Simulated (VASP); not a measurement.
Computed with r2SCAN meta-GGA, VASP's PBE PAW potentials (set 64) (plane waves; VASP 6.6.1).

The input files of a VASP run:

**INCAR**
```
# general
SYSTEM =ZrS2
PREC   =Accurate
ENCUT  =520   # plane-wave cut-off (eV)
LREAL  =.FALSE.   # projection in real space or not
LASPH  =.TRUE.   # aspherical one-centre terms

# electronic loop
EDIFF  =1E-7   # SCF stop (eV)
NELM   =100   # most electronic steps
ALGO   =Normal
LMAXMIX=4   # l cut-off of mixed one-centre charges
LMIXTAU=.TRUE.

# smearing
ISMEAR =0
SIGMA  =0.05

# functional
METAGGA=R2SCAN

# ions
IBRION =2   # conjugate gradients
NSW    =30
ISIF   =4
EDIFFG =-0.01

# output
LWAVE  =.FALSE.
LCHARG =.FALSE.
```

### KPOINTS
```
Automatic mesh
0
Gamma
7 7 4
0 0 0
```

**POSCAR**
```
ZrS2
1
    1.8816896859    -3.2591821632     0.0000000000
    1.8816896859     3.2591821632     0.0000000000
    0.0000000000     0.0000000000     6.1818478975
Zr S
1 2
Direct
  0.0000000000   0.0000000000   0.0000000000
  0.3333330000   0.6666670000   0.2369177327
  0.6666670000   0.3333330000   0.7630822673
```

POTCAR, in this order: Zr_sv S (PBE.64 set). Program: vasp_std.

The run wrote:

OUTCAR:
```
 ion  position               nearest neighbor table
   1  0.000  0.000  0.000-   2 2.62   3 2.62   3 2.62   2 2.62   3 2.62   2 2.62
   2  0.333  0.667  0.237-   1 2.62   1 2.62   1 2.62
   3  0.667  0.333  0.763-   1 2.62   1 2.62   1 2.62
  LATTYP: Found a hexagonal cell.
 ALAT       =     3.7633793918
 C/A-ratio  =     1.6426321276
 Subroutine PRICEL returns:
 Original cell was already a primitive cell.
 Subroutine GETGRP returns: Found 12 space group operations
The static configuration has the point symmetry D_3d.
The dynamic configuration has the point symmetry D_3d.
 Subroutine INISYM returns: Found 12 space group operations
 Subroutine IBZKPT returns following result:
 Found     28 irreducible k-points:

 Following reciprocal coordinates:
            Coordinates               Weight
  0.000000  0.000000  0.000000      1.000000
  0.142857  0.000000  0.000000      6.000000
  0.285714  0.000000  0.000000      6.000000
  0.428571 -0.000000  0.000000      6.000000
  0.142857  0.142857  0.000000      6.000000
  0.285714  0.142857  0.000000     12.000000
  0.428571  0.142857  0.000000      6.000000
  0.285714  0.285714  0.000000      6.000000
  0.000000  0.000000  0.250000      2.000000
  0.142857  0.000000  0.250000      6.000000
  0.000000  0.142857  0.250000      6.000000
  0.285714  0.000000  0.250000      6.000000
  0.000000  0.285714  0.250000      6.000000
  0.428571 -0.000000  0.250000      6.000000
 -0.000000  0.428571  0.250000      6.000000
  0.142857  0.142857  0.250000     12.000000
  0.285714  0.142857  0.250000     12.000000
 -0.142857  0.428571  0.250000     12.000000
  0.428571  0.142857  0.250000     12.000000
  0.285714  0.285714  0.250000     12.000000
  0.000000  0.000000  0.500000      1.000000
  0.142857  0.000000  0.500000      6.000000
...
```

OSZICAR:
```
...
DAV:  15    -0.441275925139E+02    0.16723E-06   -0.17610E-09   472   0.417E-04    0.871E-05
DAV:  16    -0.441275926851E+02   -0.17125E-06   -0.71365E-10   464   0.224E-04    0.463E-05
DAV:  17    -0.441275926334E+02    0.51760E-07   -0.23949E-10   472   0.968E-05
   2 F= -.44127593E+02 E0= -.44127593E+02  d E =-.342049E-01
       N       E                     dE             d eps       ncg     rms          rms(c)
DAV:   1    -0.441342263547E+02   -0.66337E-02   -0.48115E+00   896   0.127E+01    0.173E+00
DAV:   2    -0.441376883582E+02   -0.34620E-02   -0.18833E-01   992   0.289E+00    0.654E-01
DAV:   3    -0.441453418202E+02   -0.76535E-02   -0.14654E-02  1040   0.101E+00    0.472E-01
DAV:   4    -0.441427902266E+02    0.25516E-02   -0.75274E-03  1040   0.662E-01    0.897E-02
DAV:   5    -0.441447486997E+02   -0.19585E-02   -0.22281E-03   896   0.472E-01    0.431E-02
DAV:   6    -0.441447562635E+02   -0.75639E-05   -0.33983E-04   968   0.180E-01    0.391E-02
DAV:   7    -0.441447268878E+02    0.29376E-04   -0.34507E-04   944   0.184E-01    0.148E-02
DAV:   8    -0.441448399161E+02   -0.11303E-03   -0.78986E-05   912   0.927E-02    0.411E-03
DAV:   9    -0.441447963174E+02    0.43599E-04   -0.11338E-05  1144   0.336E-02    0.353E-03
DAV:  10    -0.441448142806E+02   -0.17963E-04   -0.63313E-06   944   0.223E-02    0.211E-03
DAV:  11    -0.441448186974E+02   -0.44168E-05   -0.57245E-07  1208   0.694E-03    0.109E-03
DAV:  12    -0.441448205901E+02   -0.18927E-05   -0.40689E-08   616   0.219E-03    0.576E-04
DAV:  13    -0.441448193438E+02    0.12463E-05   -0.20904E-08   472   0.151E-03    0.138E-04
DAV:  14    -0.441448206011E+02   -0.12573E-05   -0.86024E-09   472   0.103E-03    0.782E-05
DAV:  15    -0.441448203248E+02    0.27634E-06   -0.16258E-09   472   0.411E-04    0.350E-05
DAV:  16    -0.441448205130E+02   -0.18826E-06   -0.47970E-10   472   0.179E-04    0.480E-05
DAV:  17    -0.441448204625E+02    0.50503E-07   -0.17316E-10   472   0.858E-05
   3 F= -.44144820E+02 E0= -.44144820E+02  d E =-.514328E-01
       N       E                     dE             d eps       ncg     rms          rms(c)
DAV:   1    -0.441780242813E+02   -0.33204E-01   -0.16896E+00   896   0.104E+01    0.106E+00
DAV:   2    -0.441532044504E+02    0.24820E-01   -0.83558E-02  1024   0.209E+00    0.491E-01
DAV:   3    -0.441512791818E+02    0.19253E-02   -0.14727E-02   992   0.914E-01    0.250E-01
DAV:   4    -0.441507677394E+02    0.51144E-03   -0.55138E-03  1000   0.672E-01    0.795E-02
DAV:   5    -0.441516783824E+02   -0.91064E-03   -0.30976E-03  1016   0.532E-01    0.456E-02
DAV:   6    -0.441520463506E+02   -0.36797E-03   -0.56149E-04   992   0.237E-01    0.253E-02
DAV:   7    -0.441519817081E+02    0.64643E-04   -0.18084E-04  1000   0.133E-01    0.116E-02
DAV:   8    -0.441520727572E+02   -0.91049E-04   -0.65088E-05   952   0.784E-02    0.482E-03
DAV:   9    -0.441520294133E+02    0.43344E-04   -0.10141E-05   944   0.365E-02    0.423E-03
DAV:  10    -0.441520567939E+02   -0.27381E-04   -0.44712E-06   992   0.226E-02    0.255E-03
DAV:  11    -0.441520410688E+02    0.15725E-04   -0.81988E-07  1008   0.976E-03    0.113E-03
DAV:  12    -0.441520512818E+02   -0.10213E-04   -0.25287E-07   848   0.580E-03    0.571E-04
DAV:  13    -0.441520484844E+02    0.27973E-05   -0.31680E-08   464   0.184E-03    0.185E-04
DAV:  14    -0.441520470089E+02    0.14755E-05   -0.24046E-08   472   0.178E-03    0.173E-04
DAV:  15    -0.441520462880E+02    0.72098E-06   -0.52449E-09   464   0.694E-04    0.104E-04
DAV:  16    -0.441520464547E+02   -0.16676E-06   -0.83854E-10   472   0.277E-04    0.415E-05
DAV:  17    -0.441520463848E+02    0.69930E-07   -0.22341E-10   464   0.108E-04
   4 F= -.44152046E+02 E0= -.44152046E+02  d E =-.722592E-02
       N       E                     dE             d eps       ncg     rms          rms(c)
DAV:   1    -0.441668802696E+02   -0.14834E-01   -0.86189E-01   896   0.745E+00    0.754E-01
DAV:   2    -0.441541381427E+02    0.12742E-01   -0.42898E-02  1040   0.150E+00    0.352E-01
DAV:   3    -0.441531634713E+02    0.97467E-03   -0.74229E-03   984   0.654E-01    0.178E-01
DAV:   4    -0.441528968131E+02    0.26666E-03   -0.28574E-03   984   0.483E-01    0.579E-02
DAV:   5    -0.441533297538E+02   -0.43294E-03   -0.16505E-03  1016   0.389E-01    0.333E-02
DAV:   6    -0.441535599935E+02   -0.23024E-03   -0.28836E-04  1016   0.170E-01    0.183E-02
DAV:   7    -0.441535023008E+02    0.57693E-04   -0.90017E-05   968   0.942E-02    0.822E-03
DAV:   8    -0.441535647737E+02   -0.62473E-04   -0.33850E-05   952   0.570E-02    0.346E-03
DAV:   9    -0.441535337765E+02    0.30997E-04   -0.51606E-06   960   0.262E-02    0.314E-03
DAV:  10    -0.441535524349E+02   -0.18658E-04   -0.23218E-06  1024   0.162E-02    0.197E-03
DAV:  11    -0.441535416329E+02    0.10802E-04   -0.41701E-07   952   0.685E-03    0.794E-04
DAV:  12    -0.441535487434E+02   -0.71105E-05   -0.13523E-07   656   0.424E-03    0.407E-04
DAV:  13    -0.441535462864E+02    0.24570E-05   -0.22227E-08   472   0.145E-03    0.115E-04
DAV:  14    -0.441535456331E+02    0.65323E-06   -0.12000E-08   472   0.121E-03    0.117E-04
DAV:  15    -0.441535450552E+02    0.57796E-06   -0.30799E-09   472   0.523E-04    0.669E-05
DAV:  16    -0.441535452650E+02   -0.20983E-06   -0.62499E-10   472   0.231E-04    0.215E-05
DAV:  17    -0.441535452142E+02    0.50780E-07   -0.15012E-10   464   0.803E-05
   5 F= -.44153545E+02 E0= -.44153545E+02  d E =-.872475E-02
       N       E                     dE             d eps       ncg     rms          rms(c)
DAV:   1    -0.441535745225E+02   -0.29258E-04   -0.19597E-03   896   0.356E-01    0.355E-02
DAV:   2    -0.441535429013E+02    0.31621E-04   -0.95578E-05  1040   0.712E-02    0.167E-02
DAV:   3    -0.441535459102E+02   -0.30089E-05   -0.17334E-05  1008   0.312E-02    0.848E-03
DAV:   4    -0.441535383063E+02    0.76039E-05   -0.65410E-06   968   0.229E-02    0.299E-03
DAV:   5    -0.441535473054E+02   -0.89991E-05   -0.41065E-06  1000   0.194E-02    0.164E-03
DAV:   6    -0.441535416002E+02    0.57052E-05   -0.75878E-07   992   0.873E-03    0.912E-04
DAV:   7    -0.441535455984E+02   -0.39982E-05   -0.21355E-07   776   0.465E-03    0.385E-04
DAV:   8    -0.441535431397E+02    0.24587E-05   -0.71900E-08   480   0.265E-03    0.168E-04
DAV:   9    -0.441535447783E+02   -0.16386E-05   -0.16457E-08   448   0.135E-03    0.153E-04
DAV:  10    -0.441535435735E+02    0.12048E-05   -0.70030E-09   448   0.879E-04    0.787E-05
DAV:  11    -0.441535444285E+02   -0.85502E-06   -0.17172E-09   448   0.397E-04    0.216E-05
DAV:  12    -0.441535441216E+02    0.30689E-06   -0.52966E-10   448   0.220E-04    0.102E-05
DAV:  13    -0.441535442463E+02   -0.12462E-06   -0.16245E-10   448   0.960E-05    0.876E-06
DAV:  14    -0.441535442056E+02    0.40646E-07   -0.48407E-11   448   0.488E-05
   6 F= -.44153544E+02 E0= -.44153544E+02  d E =-.872374E-02
       N       E                     dE             d eps       ncg     rms          rms(c)
DAV:   1    -0.441535724571E+02   -0.28211E-04   -0.57905E-03   896   0.438E-01    0.533E-02
DAV:   2    -0.441535642688E+02    0.81883E-05   -0.21617E-04  1040   0.998E-02    0.221E-02
DAV:   3    -0.441535789108E+02   -0.14642E-04   -0.25389E-05   920   0.442E-02    0.158E-02
DAV:   4    -0.441535800883E+02   -0.11775E-05   -0.10055E-05   952   0.254E-02    0.403E-03
DAV:   5    -0.441535788735E+02    0.12148E-05   -0.42737E-06   928   0.203E-02    0.164E-03
DAV:   6    -0.441535822235E+02   -0.33500E-05   -0.56733E-07   992   0.756E-03    0.171E-03
DAV:   7    -0.441535791115E+02    0.31120E-05   -0.46446E-07   936   0.642E-03    0.480E-04
DAV:   8    -0.441535803366E+02   -0.12251E-05   -0.43392E-08   496   0.214E-03    0.229E-04
DAV:   9    -0.441535790411E+02    0.12955E-05   -0.17795E-08   448   0.137E-03    0.849E-05
DAV:  10    -0.441535802232E+02   -0.11822E-05   -0.10469E-08   448   0.102E-03    0.880E-05
DAV:  11    -0.441535801305E+02    0.92767E-07   -0.21727E-09   448   0.342E-04
   7 F= -.44153580E+02 E0= -.44153580E+02  d E =-.359249E-04
```

OUTCAR:
```
------------------------ aborting loop because EDIFF is reached ----------------------------------------
  FORCE on cell =-STRESS in cart. coord.  units (eV):
  Direction    XX          YY          ZZ          XY          YZ          ZX
  --------------------------------------------------------------------------------------
  Total       -0.2642464     -0.2642464     -0.2553601     -0.0000000      0.0000000     -0.0000000
  in kB       -5.5836052     -5.5836053     -5.3958352     -0.0000000      0.0000000     -0.0000000
  external PRESSURE =      -5.5210152 kB  Pullay stress =       0.0000000 kB
  volume of cell :       75.82
      direct lattice vectors                 reciprocal lattice vectors
     1.850933209 -3.205910376  0.000000000     0.270134005 -0.155961939  0.000000000
     1.850933209  3.205910376 -0.000000000     0.270134005  0.155961939 -0.000000000
     0.000000000  0.000000000  6.388999141     0.000000000  0.000000000  0.156519038
 POSITION                                       TOTAL-FORCE (eV/Angst)
 -----------------------------------------------------------------------------------
      0.00000     -0.00000      0.00000        -0.000000      0.000000     -0.000000
      1.85093      1.06864      1.43415         0.000000      0.000000     -0.004999
      1.85093     -1.06864      4.95485        -0.000000     -0.000000      0.004999
 -----------------------------------------------------------------------------------
    total drift:                                0.000000     -0.000000      0.000000
  FREE ENERGIE OF THE ION-ELECTRON SYSTEM (eV)
  ---------------------------------------------------
  free  energy   TOTEN  =       -44.1535801305 eV

  energy  without entropy=      -44.1535801305  energy(sigma->0) =      -44.15358013

 reached required accuracy - stopping structural energy minimisation
```
(Selected blocks of OUTCAR.)

CONTCAR:
```
ZrS2
   1.00000000000000
     1.8509332092036628   -3.2059103764304044    0.0000000000000000
     1.8509332092036628    3.2059103764304044   -0.0000000000000000
     0.0000000000000000    0.0000000000000000    6.3889991409600242
  Zr              S
     1     2
Direct
     0.0000000000000000    0.0000000000000000    0.0000000000000000
     0.3333330000000032    0.6666669999999968    0.2244714486107203
     0.6666669999999968    0.3333330000000032    0.7755285513892797
```

The compound is ZrS2 in the 1T layered structure. This cell is one point of a volume scan, at 1.06 of the reference volume. Symmetry was kept, so distortions that lower it aren't found.
